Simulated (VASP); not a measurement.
Level of theory: PBE GGA, VASP's PBE PAW potentials (set 64) (plane waves; VASP).

VASP input:

### INCAR
```
# general
SYSTEM =Li2Se
PREC   =Accurate
ENCUT  =520   # plane-wave cut-off (eV)
LREAL  =.FALSE.   # projection in real space or not
LASPH  =.TRUE.

# electronic loop
EDIFF  =1E-6
NELM   =100   # most electronic steps
ALGO   =Normal
LMAXMIX=4   # l cut-off of mixed one-centre charges

# smearing
ISMEAR =0
SIGMA  =0.05   # width (eV)

# functional
GGA    =PE   # PBE

# ions
ISIF   =2

# output
LWAVE  =.FALSE.
LCHARG =.FALSE.
```

POSCAR:
```
Li2Se
1
    0.0000000000     2.9181230000     2.9395480000
    3.0217800000     0.0000000000     2.9395480000
    3.0217800000     2.9181230000     0.0000000000
Li Se
2 1
Direct
  0.2500000000   0.2500000000   0.2500000000
  0.7500000000   0.7500000000   0.7500000000
 -0.0161240000   0.0161240000   0.0161240000
```

### KPOINTS
```
Automatic mesh
0
Gamma
6 6 6
0 0 0
```

POTCAR, in this order: Li_sv Se (PBE.64 set). Program: vasp_std.

Output of the run:

### OSZICAR
```
       N       E                     dE             d eps       ncg     rms          rms(c)
DAV:   1     0.388850093270E+02    0.38885E+02   -0.58636E+03   920   0.119E+03
DAV:   2    -0.497505664343E+01   -0.43860E+02   -0.41783E+02  1096   0.189E+02
DAV:   3    -0.110473592553E+02   -0.60723E+01   -0.60543E+01  1684   0.550E+01
DAV:   4    -0.112761028301E+02   -0.22874E+00   -0.22857E+00  1292   0.123E+01
DAV:   5    -0.112790878279E+02   -0.29850E-02   -0.29848E-02  1490   0.142E+00    0.278E+00
DAV:   6    -0.111037128394E+02    0.17537E+00   -0.30783E-01  1020   0.248E+00    0.175E+00
DAV:   7    -0.110888053194E+02    0.14908E-01   -0.15676E-01  1314   0.194E+00    0.739E-01
DAV:   8    -0.110961980007E+02   -0.73927E-02   -0.21318E-02  1134   0.101E+00    0.208E-01
DAV:   9    -0.110962313835E+02   -0.33383E-04   -0.12475E-03  1342   0.208E-01    0.970E-02
DAV:  10    -0.110965352425E+02   -0.30386E-03   -0.55785E-04  1022   0.152E-01    0.370E-02
DAV:  11    -0.110965402371E+02   -0.49945E-05   -0.29619E-05  1286   0.407E-02    0.630E-03
DAV:  12    -0.110965439390E+02   -0.37019E-05   -0.62410E-06  1026   0.175E-02    0.948E-04
DAV:  13    -0.110965438320E+02    0.10701E-06   -0.20464E-07   952   0.368E-03
   1 F= -.11096544E+02 E0= -.11096544E+02  d E =-.440398E-24
```

File OUTCAR:
```
------------------------ aborting loop because EDIFF is reached ----------------------------------------
  FORCE on cell =-STRESS in cart. coord.  units (eV):
  Direction    XX          YY          ZZ          XY          YZ          ZX
  --------------------------------------------------------------------------------------
  Total        0.1894024      0.8151940      0.7012204      0.0000000      0.0000000      0.0000000
  in kB        5.8535464     25.1938532     21.6714598      0.0000000      0.0000000      0.0000000
  external PRESSURE =      17.5729531 kB  Pullay stress =       0.0000000 kB
  volume of cell :       51.84
      direct lattice vectors                 reciprocal lattice vectors
     0.000000000  2.918123000  2.939548000    -0.165465388  0.171343017  0.170094178
     3.021780000  0.000000000  2.939548000     0.165465388 -0.171343017  0.170094178
     3.021780000  2.918123000  0.000000000     0.165465388  0.171343017 -0.170094178
 POSITION                                       TOTAL-FORCE (eV/Angst)
 -----------------------------------------------------------------------------------
      1.51089      1.45906      1.46977         0.187045      0.000000     -0.000000
      4.53267      4.37718      4.40932         0.187045      0.000000      0.000000
      0.09745      2.91812      2.93955        -0.374089      0.000000      0.000000
 -----------------------------------------------------------------------------------
    total drift:                               -0.000001     -0.000002     -0.000002
  FREE ENERGIE OF THE ION-ELECTRON SYSTEM (eV)
  ---------------------------------------------------
  free  energy   TOTEN  =       -11.0965438320 eV

  energy  without entropy=      -11.0965438320  energy(sigma->0) =      -11.09654383
```
(Selected blocks of OUTCAR.)

### OUTCAR
```
 val. band max:        1.2803943362   @ k =   0.0000   0.0000   0.0000

 cond. band min:       4.1222525218   @ k =   0.5000   0.0000   0.5000


 Fermi energy:         1.6236895165

 k-point     1 :       0.0000    0.0000    0.0000
  band No.  band energies     occupation
      1     -43.4066      2.00000
      2     -43.3775      2.00000
      3     -10.2555      2.00000
      4       1.1846      2.00000
      5       1.2583      2.00000
      6       1.2804      2.00000
      7       4.8177      0.00000
      8       6.8663      0.00000
      9       6.8937      0.00000
     10       6.9775      0.00000

 k-point     2 :       0.1667    0.0000    0.0000
  band No.  band energies     occupation
      1     -43.4045      2.00000
      2     -43.3794      2.00000
      3     -10.1651      2.00000
      4       0.1740      2.00000
      5       1.0381      2.00000
      6       1.1233      2.00000
      7       5.5406      0.00000
      8       7.2143      0.00000
      9       7.2756      0.00000
     10       7.6805      0.00000

 k-point     3 :       0.3333    0.0000    0.0000
  band No.  band energies     occupation
      1     -43.3989      2.00000
      2     -43.3845      2.00000
      3      -9.9680      2.00000
      4      -1.2323      2.00000
      5       0.7357      2.00000
      6       0.8760      2.00000
      7       6.2311      0.00000
      8       7.3269      0.00000
      9       7.5080      0.00000
     10       8.8797      0.00000

 k-point     4 :       0.5000   -0.0000    0.0000
  band No.  band energies     occupation
      1     -43.3916      2.00000
      2     -43.3916      2.00000
      3      -9.8596      2.00000
      4      -1.7957      2.00000
      5       0.6054      2.00000
      6       0.7695      2.00000
      7       6.4724      0.00000
      8       7.1735      0.00000
      9       7.3577      0.00000
     10       9.3682      0.00000

 k-point     5 :       0.1667    0.1667    0.0000
...
```

The compound is Li2Se in the antifluorite structure. The cell was not relaxed at this level, atoms are displaced from their ideal sites.
